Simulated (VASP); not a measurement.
**Cu₃N (relaxed from the ReO3 structure, space group Pm-3m): computed properties**

The numbers are results of r2SCAN meta-GGA, VASP's PBE PAW potentials (set 64) (plane waves; VASP), not measurements.

| Item | Value |
|---|---|
| space group | Pm-3m (221) |
| cell | a = b = c = 3.792 Å, α = β = γ = 90.00° |
| volume per atom | 13.63 Å^3/atom |
| band gap (over mesh and band path) | 0.27 eV |
| smallest direct gap (over mesh and band path) | 0.85 eV |
| band-edge character without spin-orbit coupling | indirect, R to M |
| band gap with spin-orbit coupling | 0.20 eV |
| density | 6.23 g/cm³ |

```yaml
crystal:
  lattice:
    - [3.79224, 0.00000, 0.00000]
    - [0.00000, 3.79224, 0.00000]
    - [0.00000, 0.00000, 3.79224]
  atoms:
    - { symbol: N, position: [0.00000, 0.00000, 0.00000] }
    - { symbol: Cu, position: [0.50000, 0.00000, 0.00000] }
    - { symbol: Cu, position: [0.00000, 0.00000, 0.50000] }
    - { symbol: Cu, position: [0.00000, 0.50000, 0.00000] }
```

The structure was generated: Cu3N was put into the ReO3 type (Pm-3m), which need not be its known phase. It was relaxed first, which changed the volume by +23 %. Symmetry was kept, so distortions that lower it aren't found.
